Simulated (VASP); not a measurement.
A 71-atom supercell of AlN (wurtzite) holds Ti on the Al site with a neighbouring N vacancy in charge state +1. Its energy is computed twice, with the total moment held at 1 and at 3 μB, each state at its own fixed geometry from PBE (the two geometries differ), with no relaxation under HSE06. Level of theory: HSE06 screened hybrid, VASP's PBE PAW potentials (set 64) (plane waves; VASP 6.6.1). Settings: PREC = Normal, LREAL = Auto, ISYM = 0, NELECT = 283.0, EDIFF = 1E-5, 400 eV cut-off, 1×1×1 Γ-centred mesh, Gaussian smearing of 0.050 eV, potentials Al N Ti.

The cell is charged, with a uniform compensating background. The supercell is sampled at Γ alone, which is coarse: total energies, pressure and levels can be off, energies of defects by several tenths of an eV.

Question: Which spin state lies lower, and by how much?

Answer: The state with 1 μB lies lower, by 1.73 eV.

The cell is a supercell with a defect, built from AlN (wurtzite). The cell's shape comes from a PBE relaxation.
